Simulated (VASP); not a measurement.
Level of theory: PBEsol GGA with spin-orbit coupling, VASP's PBE PAW potentials (set 64) (plane waves; VASP).

A VASP calculation is set up with these files.

### POSCAR
```
LiAsF6
8.7587560
  0.2825078128   0.1631059251   0.5000000000
 -0.2825078128   0.1631059251   0.5000000000
  0.0000000000  -0.3262119643   0.5000000000
Li As F
1 1 6
Cart
  0.0000000000  -0.0000000571   0.7500000000
  0.0000000000   0.0000000000   0.0000000000
  0.0672716079   0.1760919034   0.8836535000
 -0.0672716079  -0.1760920175   0.6163465000
 -0.1861359226  -0.0297871307   0.8836535000
  0.1861359226   0.0297870165   0.6163465000
  0.1188643147  -0.1463049745   0.8836535000
 -0.1188643147   0.1463048603   0.6163465000
```

### KPOINTS
```
Automatic mesh
0
Gamma
4 4 4
0 0 0
```

**INCAR**
```
! general
SYSTEM        = LiAsF6
PREC          = Accurate
ENCUT         = 400
LREAL         = .FALSE.
LASPH         = .TRUE.

! electronic loop
EDIFF         = 1E-6
NELM          = 100
ALGO          = Normal
LMAXMIX       = 4

! smearing
ISMEAR        = 0
SIGMA         = 0.01

! functional
GGA           = PS
GGA_COMPAT    = .FALSE.

! spin
MAGMOM        = 24*0.0
LSORBIT       = .TRUE.
LNONCOLLINEAR = .TRUE.

! ions
ISIF          = 2

! output
LWAVE         = .FALSE.
LCHARG        = .FALSE.
LORBIT        = 11
```

POTCAR, in this order: Li_sv As F (PBE.64 set). Program: vasp_ncl.

At this cut-off the stress carries a Pulay error, which pulls relaxed volumes low.

Q: What does the run give for the energy per atom (σ→0), pressure, largest force, band gap (on the k-mesh)?

A: 
| Property | Value |
|---|---|
| energy per atom (σ→0) | -4.754 eV/atom |
| band gap (on the k-mesh) | 5.24 eV |
| pressure | -12.89 GPa |
| largest force | 0.224 eV/Å |

**OSZICAR**
```
...
DAV:   8    -0.380303683001E+02    0.31035E-01   -0.10048E-01  1996   0.248E+00    0.549E-01
DAV:   9    -0.380311782697E+02   -0.80997E-03   -0.13555E-02  2088   0.742E-01    0.238E-01
DAV:  10    -0.380313721753E+02   -0.19391E-03   -0.13675E-03  2052   0.269E-01    0.107E-01
DAV:  11    -0.380314207632E+02   -0.48588E-04   -0.17103E-04  2156   0.742E-02    0.655E-02
DAV:  12    -0.380314516464E+02   -0.30883E-04   -0.31273E-05  2176   0.360E-02    0.231E-02
DAV:  13    -0.380314578232E+02   -0.61768E-05   -0.11506E-05  1988   0.211E-02    0.354E-03
DAV:  14    -0.380314579876E+02   -0.16446E-06   -0.59019E-07  1352   0.502E-03
   1 F= -.38031458E+02 E0= -.38031458E+02  d E =-.274481E-49  mag=     0.0000    -0.0000    -0.0000
```

The structure comes from a computed database's LiAsF6 entry (R-3); how it stands against other phases isn't given here. The cell was not relaxed at this level. The run is one of a series of settings (GGA_COMPAT = .FALSE., LNONCOLLINEAR = .TRUE., LSORBIT = .TRUE., MAGMOM = 0.0 0.0 0.0 0.0 0.0 0.0 0.0 0.0 0.0 0.0 0.0 0.0 0.0 0.0 0.0 0.0 0.0 0.0 0.0 0.0 0.0 0.0 0.0 0.0, program vasp_ncl against the base run), some of them coarse on purpose.
